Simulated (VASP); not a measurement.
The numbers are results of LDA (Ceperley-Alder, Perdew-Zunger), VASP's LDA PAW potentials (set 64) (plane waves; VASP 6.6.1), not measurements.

VASP input:

### INCAR
```
PSTRESS=300
ALGO=Normal   # blocked Davidson
LWAVE=.False.
LMAXMIX=4   # l cut-off of mixed one-centre charges
EDIFF=1E-6   # SCF stop (eV)
LCHARG=.False.
SYSTEM=Mg2Sn
SIGMA=0.1   # width (eV)
LREAL=.False.   # projection in real space or not
NELM=100   # most electronic steps
IBRION=2
NSW=40   # most ionic steps
ISMEAR=1   # Methfessel-Paxton
EDIFFG=-0.02
ISIF=3   # ions, shape and volume
PREC=Accurate
LASPH=.True.   # aspherical one-centre terms
ENCUT=500
```

**KPOINTS**
```
Automatic mesh
0
Gamma
9 9 9
0 0 0
```

**POSCAR**
```
Mg2Sn
1
   -0.0000000000     2.9876470308     2.9876470308
    2.9876470308    -0.0000000000     2.9876470308
    2.9876470308     2.9876470308     0.0000000000
Mg Sn
2 1
Direct
  0.2500000000   0.2500000000   0.2500000000
  0.7500000000   0.7500000000   0.7500000000
  1.0000000000   0.0000000000   1.0000000000
```

POTCAR, in this order: Mg Sn_d (LDA.64 set). Program: vasp_std.

Unless said otherwise, spin-orbit coupling is left out, though it shifts the bands of the heavy elements here.

Task: Predict the energy per atom (σ→0), band gap (on the k-mesh).

Result: 
```
Property                                                    Result
------------------------  ----------------------------------------
energy per atom (σ→0)                               -2.501 eV/atom
band gap (on the k-mesh)  none (metal, semimetal or under 0.01 eV)
pressure                                                 29.97 GPa
```

File OSZICAR:
```
...
DAV:   5    -0.792267501870E+01   -0.67675E-02   -0.67675E-02  1245   0.278E+00    0.455E+00
DAV:   6    -0.761648132045E+01    0.30619E+00   -0.20766E-01  1070   0.239E+00    0.256E+00
DAV:   7    -0.750275881252E+01    0.11372E+00   -0.22342E-01  1005   0.387E+00    0.370E-01
DAV:   8    -0.750188615078E+01    0.87266E-03   -0.10702E-02  1110   0.116E+00    0.145E-01
DAV:   9    -0.750174697722E+01    0.13917E-03   -0.45615E-04  1159   0.259E-01    0.330E-02
DAV:  10    -0.750173317352E+01    0.13804E-04   -0.46043E-05  1115   0.872E-02    0.422E-03
DAV:  11    -0.750173306867E+01    0.10485E-06   -0.19666E-06  1052   0.185E-02
   1 F= 0.24851170E+01 E0= 0.24851221E+01  d E =0.248512E+01
```

The compound is Mg2Sn in the antifluorite structure. It was relaxed first under an external pressure of 30 GPa. Symmetry holds this structure in the run: real Mg2Sn turns into denser phases well below this pressure, so the cell is hypothetical. F and E0 in the last line of OSZICAR include the pressure-volume term, which the energy per atom leaves out.
